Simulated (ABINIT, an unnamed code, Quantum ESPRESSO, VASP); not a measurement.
Code comparison for InF3 (R-3c, 8 atoms in the cell)

Self-consistent single point, at a second geometry (lattice scaled by 0.98). First geometry:

```xyz
8
Lattice="2.6021 1.5023 4.9075 -2.6021 1.5023 4.9075 0.0000 -3.0047 4.9075" Properties=species:S:1:pos:R:3 pbc="T T T"
In     0.0000     0.0000     7.3613
In     0.0000     0.0000     0.0000
F     -0.9219     1.4079     6.1344
F      0.9219    -1.4079     8.5881
F     -0.7583    -1.5023     6.1344
F      0.7583     1.5023     8.5881
F      1.6802     0.0945     6.1344
F     -1.6802    -0.0945     8.5881
```

Shared settings, as the unnamed code writes them: kpoints.mp_grid.grid = 5 5 5; scf.occupations.method = fermi_dirac; scf.occupations.width = 0.05 eV. Potentials and cutoffs stand in the table.

```json
[
 {"code": "unnamed code", "model": "LDA (PW92), PAW files made with PBE", "pressure (GPa)": "2.49", "gap on the mesh (eV)": "4.433", "cutoff": "default"},
 {"code": "Quantum ESPRESSO", "model": "LDA (PZ), GBRV 1.5 ultrasoft (LDA) pseudopotentials", "ΔF from the first geometry (meV/atom)": "-8.5", "pressure (GPa)": "1.06", "largest force (eV/Å)": "0.133", "gap on the mesh (eV)": "4.368", "cutoff": "40 Ry"},
 {"code": "VASP", "model": "LDA (PZ), VASP's LDA PAW potentials (set 64)", "ΔF from the first geometry (meV/atom)": "-0.7", "pressure (GPa)": "-6.07", "largest force (eV/Å)": "0.228", "gap on the mesh (eV)": "4.453", "cutoff": "400 eV"},
 {"code": "ABINIT", "model": "LDA (PW92), PAW (JTH v2.0 LDA PAW)", "ΔF from the first geometry (meV/atom)": "-5.6", "pressure (GPa)": "2.24", "largest force (eV/Å)": "0.171", "gap on the mesh (eV)": "4.381", "cutoff": "653 eV"}
]
```

For Quantum ESPRESSO (by 0.6 GPa) and VASP (by 9.2 GPa) the energy change implies a higher mean pressure, against the two pressures, than for ABINIT: a sign of finite-basis (Pulay) stress.

Gaps are read on the mesh.

The spread over the programs that give each value: ΔF from the first geometry within 7.8 meV/atom; pressure within 8.56 GPa; largest force within 0.095 eV/Å; gap on the mesh within 0.085 eV.

The unnamed code's pressure is given at a fixed set of plane waves, as the other plane-wave codes print theirs; with its correction for the finite basis it is 3.06 GPa (the shift of 0.57 GPa shows how far the cutoff is from converged). The same LDA comes in different parametrisations, which differ slightly. In the pressure, VASP (by 7.73) lies more than 1 GPa from the median of the plane-wave programs.

VASP's run is marked for a possible Pulay error in its stress at this cutoff; no cutoff test was made.

The starting cell comes from a database of computed structures (which also holds hypothetical and non-ambient phases and stackings), without a prior relaxation at this level. For this run, on top of that: lattice scaled by 0.98.

Left out of this page: GPAW, CP2K, FLEUR and SIESTA (not drawn, or without a comparable value).

Keys are those of the unnamed code.
